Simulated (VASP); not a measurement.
## CsCdF$_{3}$ (space group Pm-3m): computed properties

These are r2SCAN meta-GGA, VASP's PBE PAW potentials (set 64) (plane waves; VASP) values and carry that method's errors.

- space group = Pm-3m (221)
- cell = a = 4.491 Å, b = 4.491 Å, c = 4.491 Å, α = 90.00°, β = 90.00°, γ = 90.00°
- volume per atom = 18.11 Å^3/atom
- band gap (over mesh and band path) = 4.08 eV
- smallest direct gap (over mesh and band path) = 5.25 eV
- band-edge character = indirect, R to Γ
- density = 5.54 g/cm³
- mean ε∞ (independent particles) = 2.50

```
CdCsF3
1.0
    4.49078     0.00000     0.00000
    0.00000     4.49078     0.00000
    0.00000     0.00000     4.49078
Cs Cd F
1 1 3
Direct
  0.00000   0.00000   0.00000
  0.50000   0.50000   0.50000
  0.00000   0.50000   0.50000
  0.50000   0.00000   0.50000
  0.50000   0.50000   0.00000
```

Unless said otherwise, spin-orbit coupling is left out, though it shifts the bands of the heavy elements here.

The structure comes from a computed database's CsCdF3 entry (Pm-3m); how it stands against other phases isn't given here. It was relaxed first. Symmetry was kept, so distortions that lower it aren't found.
